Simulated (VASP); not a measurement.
SnO (relaxed from the zinc blende structure, space group F-43m) is relaxed at rising pressure, each step from the one before. Symmetry mostly holds the structure type, and other phases were not tried. The mesh and the smearing change along the series, which can leave a small step in it.

Consider the following.

```
CELL_PARAMETERS angstrom
      0.00000     2.68915     2.68915
      2.68915     0.00000     2.68915
      2.68915     2.68915     0.00000
ATOMIC_POSITIONS crystal
  Sn 0.00000 0.00000 0.00000
  O  0.25000 0.25000 0.25000
```

Computed with PBEsol GGA, VASP's PBE PAW potentials (set 64) (plane waves; VASP). Run with 620 eV cut-off, 12×12×12 Γ-centred mesh, first-order Methfessel-Paxton smearing of 0.10 eV (at 30 and 45 GPa, Gaussian smearing of 0.05 eV; meshes as in the table), potentials Sn_d O.

Unless said otherwise, spin-orbit coupling is left out, though it shifts the bands of the heavy elements here.

```
P (GPa)  V (Å³/atom)  H − H(0) (eV/atom)  space group    k-mesh
-------  -----------  ------------------  -----------  --------
0              19.45               0.000        F-43m  12×12×12
5                [?]                 [?]        F-43m  12×12×12
10             17.27               1.142        F-43m  12×12×12
20             15.89               2.176        F-43m  13×13×13
30             14.87               3.135        F-43m     9×9×9
45               [?]                 [?]        F-43m     9×9×9
```

Q: What belongs in the gaps?

A: 
- 5, V (Å³/atom): 18.21
- 5, H − H(0) (eV/atom): 0.588
- 45, V (Å³/atom): 13.81
- 45, H − H(0) (eV/atom): 4.476

Pressures at which the relaxation failed are left out.

The structure was generated: SnO was put into the zinc blende type (F-43m), which need not be its known phase.
